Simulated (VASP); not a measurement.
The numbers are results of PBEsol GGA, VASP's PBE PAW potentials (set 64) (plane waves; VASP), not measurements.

Input for VASP

### KPOINTS
```
Automatic mesh
0
Gamma
6 6 6
0 0 0
```

**INCAR**
```
ISIF=2   # forces and stress, cell fixed
ISMEAR=-1   # Fermi-Dirac
NELM=100
LCHARG=F
PREC=Accurate
LREAL=F
ALGO=Normal
LMAXMIX=6
ENCUT=400
SYSTEM=LiIrF6
GGA=PS   # PBEsol
LWAVE=F
SIGMA=0.1
LASPH=T   # aspherical one-centre terms
EDIFF=1E-6
```

**POSCAR**
```
LiIrF6
1
    2.5307400000     1.4611230000     4.5420000000
   -2.5307400000     1.4611230000     4.5420000000
    0.0000000000    -2.9222470000     4.5420000000
Li Ir F
1 1 6
Direct
  0.5000000000   0.5000000000   0.5000000000
  0.0000000000   0.0000000000   0.0000000000
  0.2380000000   0.8857000000   0.6372000000
  0.6372000000   0.2380000000   0.8857000000
  0.8857000000   0.6372000000   0.2380000000
  0.7620000000   0.1143000000   0.3628000000
  0.3628000000   0.7620000000   0.1143000000
  0.1143000000   0.3628000000   0.7620000000
```

POTCAR, in this order: Li_sv Ir F (PBE.64 set). Program: vasp_std.

The resulting files:

**OSZICAR**
```
       N       E                     dE             d eps       ncg     rms          rms(c)
DAV:   1     0.465394066745E+03    0.46539E+03   -0.26187E+04  2608   0.138E+03
DAV:   2    -0.102757690329E+02   -0.47567E+03   -0.46760E+03  2968   0.404E+02
DAV:   3    -0.445110249130E+02   -0.34235E+02   -0.33904E+02  3048   0.115E+02
DAV:   4    -0.469165299098E+02   -0.24055E+01   -0.24017E+01  4664   0.208E+01
DAV:   5    -0.469579692013E+02   -0.41439E-01   -0.41436E-01  3160   0.222E+00    0.504E+01
DAV:   6    -0.389805257816E+02    0.79774E+01   -0.28912E+01  3440   0.482E+01    0.274E+01
DAV:   7    -0.385562586016E+02    0.42427E+00   -0.38402E+00  3600   0.200E+01    0.162E+01
DAV:   8    -0.384553728219E+02    0.10089E+00   -0.61563E-01  3840   0.932E+00    0.181E+00
DAV:   9    -0.384255968075E+02    0.29776E-01   -0.58454E-02  3240   0.256E+00    0.597E-01
DAV:  10    -0.384161967647E+02    0.94000E-02   -0.30401E-02  3464   0.197E+00    0.326E-01
DAV:  11    -0.384161101737E+02    0.86591E-04   -0.32321E-03  3360   0.541E-01    0.526E-02
DAV:  12    -0.384161704670E+02   -0.60293E-04   -0.18945E-04  3368   0.858E-02    0.126E-02
DAV:  13    -0.384161712323E+02   -0.76527E-06   -0.14246E-05  3600   0.278E-02    0.143E-02
DAV:  14    -0.384161721836E+02   -0.95127E-06   -0.70779E-07  2120   0.766E-03
   1 F= -.38416172E+02 E0= -.38251539E+02  d E =-.329267E+00
```

**OUTCAR**
```
------------------------ aborting loop because EDIFF is reached ----------------------------------------
  FORCE on cell =-STRESS in cart. coord.  units (eV):
  Direction    XX          YY          ZZ          XY          YZ          ZX
  --------------------------------------------------------------------------------------
  Total       -4.4059376     -4.4059371     -4.5298959      0.0000054      0.0000003      0.0000000
  in kB      -70.0512907    -70.0512824    -72.0221390      0.0000862      0.0000053      0.0000000
  external PRESSURE =     -70.7082374 kB  Pullay stress =       0.0000000 kB
  volume of cell :      100.77
      direct lattice vectors                 reciprocal lattice vectors
     2.530740000  1.461123000  4.542000000     0.197570671  0.114067487  0.073389117
    -2.530740000  1.461123000  4.542000000    -0.197570671  0.114067487  0.073389117
     0.000000000 -2.922247000  4.542000000     0.000000000 -0.228134974  0.073389092
 POSITION                                       TOTAL-FORCE (eV/Angst)
 -----------------------------------------------------------------------------------
      0.00000     -0.00000      6.81300         0.000000     -0.000000      0.000000
      0.00000      0.00000      0.00000         0.000000     -0.000000      0.000000
     -1.63916     -0.22019      7.99801         0.408188      0.508899     -0.466847
      1.01027     -1.30946      7.99801        -0.644813      0.099052     -0.466847
      0.62889      1.52965      7.99801         0.236625     -0.607950     -0.466847
      1.63916      0.22019      5.62799        -0.408188     -0.508899      0.466847
     -1.01027      1.30946      5.62799         0.644813     -0.099052      0.466847
     -0.62889     -1.52965      5.62799        -0.236625      0.607950      0.466847
 -----------------------------------------------------------------------------------
    total drift:                                0.000000     -0.000000      0.000000
  FREE ENERGIE OF THE ION-ELECTRON SYSTEM (eV)
  ---------------------------------------------------
  free  energy   TOTEN  =       -38.4161721836 eV

  energy  without entropy=      -38.0869055361  energy(sigma->0) =      -38.25153886
```
(Selected blocks of OUTCAR.)

At this cut-off the stress carries a Pulay error, which pulls relaxed volumes low.

The structure comes from a measured LiIrF6 entry of the Crystallography Open Database, whose conditions weren't checked. The cell was not relaxed at this level. The run has neither spin polarisation nor spin–orbit coupling, so the open 5d shell of Ir(V) is held non-magnetic and comes out metallic. Magnetic states weren't tried, and the energy, forces and stress belong to this state only.
